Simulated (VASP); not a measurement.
# CaZn3 (Pm-3m) in VASP: single point with PBE

Aim: the single point of CaZn3 with PBE.

Program: VASP 6.6.1. These are calculated values, not measurements. Logs are shortened: lines on timing, memory, paths and dates and some standing lists are left out, and cuts for length are marked.

## Step 1: The cell of the first run

It takes space group Pm-3m (No. 221, cubic). Conventional cell: a = 4.051 Å, b = 4.051 Å, c = 4.051 Å, α = 90.00°, β = 90.00°, γ = 90.00°. Ca (site symmetry m-3m) has 12 Zn at 2.86 Å within 3.8 Å. Within 3.8 Å of Zn (site symmetry 4/mmm) lie 4 Ca at 2.86 Å and 8 Zn at 2.86 Å.

## Step 2: Single point, PBE

Input file POSCAR:

```
CaZn3
1.0
    4.0506860000      0.0000000000      0.0000000000
    0.0000000000      4.0506860000      0.0000000000
    0.0000000000      0.0000000000      4.0506860000
Ca Zn
1 3
Direct
    0.0000000000      0.0000000000      0.0000000000
    0.0000000000      0.5000000000      0.5000000000
    0.5000000000      0.0000000000      0.5000000000
    0.5000000000      0.5000000000      0.0000000000
```

Input file INCAR.step1:

```
SYSTEM = CaZn3
ALGO = Normal
EDIFF = 1E-6
ENCUT = 400
GGA = PE
GGA_COMPAT = .False.
ISIF = 2
ISMEAR = -1
LASPH = .True.
LCHARG = .True.
LORBIT = 11
LREAL = .False.
LWAVE = .False.
NBANDS = 31
NEDOS = 2001
NELM = 120
PREC = Accurate
SIGMA = 0.1
```

Input file KPOINTS.step1:

```
k-points
0
Gamma
  8 8 8
  0 0 0
```

Input file INCAR.step2:

```
SYSTEM = CaZn3
ALGO = Normal
EDIFF = 1E-6
ENCUT = 400
GGA = PE
GGA_COMPAT = .False.
ICHARG = 11
ISIF = 2
ISMEAR = -5
LASPH = .True.
LCHARG = .False.
LORBIT = 10
LREAL = .False.
LWAVE = .False.
NBANDS = 31
NEDOS = 1001
NELM = 120
PREC = Accurate
SIGMA = 0.1
```

Input file KPOINTS.step2:

```
k-points
0
Gamma
  12 12 12
  0 0 0
```

Potentials or basis: VASP PAW PBE potentials, release 64 (Ca_sv, Zn).

The run is started by

```
$ cat potpaw_PBE.64/Ca_sv/POTCAR potpaw_PBE.64/Zn/POTCAR > POTCAR
$ cp INCAR.step1 INCAR
$ cp KPOINTS.step1 KPOINTS
$ mpirun -np 1 vasp_std > vasp.out
$ cp INCAR.step2 INCAR
$ cp KPOINTS.step2 KPOINTS
$ mpirun -np 1 vasp_std > vasp.out
```

OUTCAR:

```text
SYSTEM = CaZn3
   EDIFF = 1E-6
   ENCUT = 400
   GGA = PE
   ICHARG = 11
   ISIF = 2
   ISMEAR = -5
   LASPH = .True.
   LORBIT = 10
   LREAL = .False.
   NELM = 120
   PREC = Accurate

 ion  position               nearest neighbor table
   1  0.000  0.000  0.000-   2 2.86   3 2.86   4 2.86   2 2.86   3 2.86   2 2.86   4 2.86   2 2.86
                             3 2.86   4 2.86   3 2.86   4 2.86
   2  0.000  0.500  0.500-   1 2.86   3 2.86   4 2.86   1 2.86   4 2.86   1 2.86   3 2.86   1 2.86
                             3 2.86   4 2.86   4 2.86   3 2.86
   3  0.500  0.000  0.500-   1 2.86   2 2.86   4 2.86   1 2.86   4 2.86   2 2.86   4 2.86   4 2.86
                             1 2.86   2 2.86   1 2.86   2 2.86
   4  0.500  0.500  0.000-   1 2.86   2 2.86   3 2.86   2 2.86   3 2.86   1 2.86   3 2.86   3 2.86
                             1 2.86   2 2.86   2 2.86   1 2.86

  LATTYP: Found a simple cubic cell.
 ALAT       =     4.0506860000

  Lattice vectors:

 A1 = (   4.0506860000,   0.0000000000,   0.0000000000)
 A2 = (   0.0000000000,   4.0506860000,   0.0000000000)
 A3 = (   0.0000000000,   0.0000000000,   4.0506860000)

Analysis of symmetry for initial positions (statically):
=====================================================================
 Subroutine PRICEL returns:
 Original cell was already a primitive cell.

 Routine SETGRP: Setting up the symmetry group for a
 simple cubic supercell.

 Subroutine GETGRP returns: Found 48 space group operations
 (whereof 48 operations were pure point group operations)
 out of a pool of 48 trial point group operations.

The static configuration has the point symmetry O_h .

Analysis of symmetry for dynamics (positions and initial velocities):
=====================================================================
 Subroutine PRICEL returns:
 Original cell was already a primitive cell.

 Routine SETGRP: Setting up the symmetry group for a
 simple cubic supercell.

 Subroutine GETGRP returns: Found 48 space group operations
 (whereof 48 operations were pure point group operations)
 out of a pool of 48 trial point group operations.

The dynamic configuration has the point symmetry O_h .

 Subroutine INISYM returns: Found 48 space group operations
 (whereof 48 operations are pure point group operations),
 and found     1 'primitive' translations

----------------------------------------------------------------------------------------

                                     Primitive cell

  volume of cell :      66.4639
[... 99 lines left out ...]
   IBRION =     -1    ionic relax: 0-MD 1-quasi-New 2-CG
   NFREE  =      0    steps in history (QN), initial steepest desc. (CG)
   ISIF   =      2    stress and relaxation
   ISYM   =      2    0-nonsym 1-usesym 2-fastsym
   POTIM  = 0.5000    time-step for ionic-motion
   TEBEG  =    0.0;   TEEND  =   0.0 temperature during run
   PSTRESS=    0.0 pullay stress
   NELECT =      46.0000    total number of electrons
   NUPDOWN=      -1.0000    fix difference up-down
   EMIN   =  10.00;   EMAX   =-10.00  energy-range for DOS
   EFERMI =   0.00;   METHOD = LEGACY
   ISMEAR =    -5;   SIGMA  =   0.10  broadening in eV -4-tet -1-fermi 0-gaus
   EFERMI_NEDOS =   21; number of points for ismear=-14 and -15
   IALGO  =     38    algorithm
   IMIX   =      4    mixing-type and parameters
     AMIX     =   0.40;   BMIX     =  1.00
     AMIX_MAG =   1.60;   BMIX_MAG =  1.00
  volume/ion in A,a.u.               =      16.62       112.13
  Fermi-wavevector in a.u.,A,eV,Ry     =   1.448101  2.736514 28.531371  2.096997
  Thomas-Fermi vector in A             =   2.565980
   LORBIT       =     10    0 simple, 1 ext, 2 COOP (PROOUT), +10 PAW based schemes
   GGA     = PE    functional components
   LHFCALC =     F    Hartree Fock is set to
   AEXX    =    0.0000 exact exchange contribution
   IVDW    =     0    specifies the selected vdW correction
   LEPSILON=     F    determine dielectric tensor
   LRPA    =     F    only Hartree local field effects (RPA)
 non-spin polarized calculation
 Fermi weights with tetrahedron method with Bloechl corrections
  energy-cutoff  :      400.00
  volume of cell :       66.46
 maximum number of plane-waves:      1228
 NGX is ok and might be reduce to    28

 number of electron      46.0000098 magnetization

 Free energy of the ion-electron system (eV)
  ---------------------------------------------------
  ext. energy  EPLUGINS =         0.00000000
  ---------------------------------------------------
  free energy    TOTEN  =        -5.11611933 eV

  energy without entropy =       -5.11611933  energy(sigma->0) =       -5.11611933

 E-fermi :   3.5571     XC(G=0): -11.1520

 val. band max:        3.7795948810   @ k =   0.3333   0.0000   0.0000
 cond. band min:       3.5514368778   @ k =   0.4167   0.3333   0.1667
 fundamental gap:     -0.2281580031
 Fermi energy:         3.5571163982

 k-point     1 :       0.0000    0.0000    0.0000
  band No.  band energies     occupation
      1     -36.5101      2.00000
      2     -17.6435      2.00000
      3     -17.6435      2.00000
      4     -17.6435      2.00000
      5      -5.2923      2.00000
      6      -4.2284      2.00000
[... 805 lines left out ...]
     30       9.3003      0.00000
     31      10.6583      0.00000

 [... further k-points ...]
[... 5 lines left out ...]
  --------------------------------------------------------------------------------------
  -------------------------------------------------------------------------------------
  Total        5.6249259      5.6249259      5.6249259      0.0000000      0.0000000     -0.0000000
  in kB      135.5943686    135.5943686    135.5943686      0.0000000      0.0000000     -0.0000000
  external PRESSURE =     135.5943686 kB  Pullay stress =       0.0000000 kB

 VOLUME and BASIS-vectors are now :
 -----------------------------------------------------------------------------
  energy-cutoff  :      400.00
  volume of cell :       66.46
      direct lattice vectors                 reciprocal lattice vectors
     4.050686000  0.000000000  0.000000000     0.246871764  0.000000000  0.000000000
     0.000000000  4.050686000  0.000000000     0.000000000  0.246871764  0.000000000
     0.000000000  0.000000000  4.050686000     0.000000000  0.000000000  0.246871764

 POSITION                                       TOTAL-FORCE (eV/Angst)
 -----------------------------------------------------------------------------------
      0.00000      0.00000      0.00000         0.000000      0.000000      0.000000
      0.00000      2.02534      2.02534         0.000000      0.000000      0.000000
      2.02534      0.00000      2.02534         0.000000      0.000000      0.000000
      2.02534      2.02534      0.00000         0.000000      0.000000      0.000000
 -----------------------------------------------------------------------------------
    total drift:                                0.000000      0.000000      0.000000

  FREE ENERGIE OF THE ION-ELECTRON SYSTEM (eV)
  ---------------------------------------------------
  free  energy   TOTEN  =        -5.1161193265 eV

  energy  without entropy=       -5.1161193265  energy(sigma->0) =       -5.11611933

 total charge

# of ion       s       p       d       tot
------------------------------------------
    1        2.067   5.885   0.386   8.338
    2        0.697   0.398   9.706  10.800
    3        0.697   0.398   9.706  10.800
    4        0.697   0.398   9.706  10.800
--------------------------------------------------
tot          4.157   7.078  29.504  40.739
```

OSZICAR.step1:

```text
N       E                     dE             d eps       ncg     rms          rms(c)
DAV:   1     0.302257181517E+03    0.30226E+03   -0.19218E+04  2170   0.179E+03
DAV:   2     0.122605224415E+02   -0.29000E+03   -0.28019E+03  2233   0.380E+02
DAV:   3    -0.565882760056E+01   -0.17919E+02   -0.17685E+02  2520   0.106E+02
DAV:   4    -0.622016439257E+01   -0.56134E+00   -0.56002E+00  3112   0.147E+01
DAV:   5    -0.622457071330E+01   -0.44063E-02   -0.44057E-02  2499   0.131E+00    0.549E+00
DAV:   6    -0.522210219612E+01    0.10025E+01   -0.43749E+00  2758   0.309E+01    0.417E+00
DAV:   7    -0.517050338553E+01    0.51599E-01   -0.54848E-01  2468   0.814E+00    0.189E+00
DAV:   8    -0.515513894386E+01    0.15364E-01   -0.26925E-02  2501   0.127E+00    0.593E-01
DAV:   9    -0.515307716387E+01    0.20618E-02   -0.31216E-03  2724   0.422E-01    0.517E-02
DAV:  10    -0.515302329496E+01    0.53869E-04   -0.44259E-04  2665   0.132E-01    0.180E-02
DAV:  11    -0.515302443665E+01   -0.11417E-05   -0.44151E-05  2606   0.495E-02    0.700E-03
DAV:  12    -0.515302502133E+01   -0.58468E-06   -0.15951E-06  2065   0.122E-02
   1 F= -.51530250E+01 E0= -.51201657E+01  d E =-.657187E-01
```

Wall time 74 s (1 thread of Intel Xeon (Emerald Rapids), shared host); peak memory 0.22 GiB.

What came out:

| Property | Result |
| --- | --- |
| Valence electrons inside the program's atomic spheres | Ca 8.34; Zn 10.80 |

Levels at points of the mesh, in eV from the Fermi level:
```
           k point  band 19  band 20  band 21  band 22  band 23  band 24  band 25  band 26  band 27  band 28
(0.00, 0.00, 0.00)    -6.76    -6.76    -0.41    -0.41     0.26     0.26     0.26     4.40     4.40     4.40
(0.50, 0.00, 0.00)    -6.76    -6.33    -5.84     0.41     0.41     0.68     2.27     4.06     4.06     4.47
(0.50, 0.50, 0.00)    -7.05    -5.32    -3.59    -3.59    -2.53     1.71     1.71     4.05     4.70     4.90
(0.50, 0.50, 0.50)    -6.84    -2.62    -2.62    -2.62    -2.54    -0.98    -0.98    -0.98     5.29     5.29
```
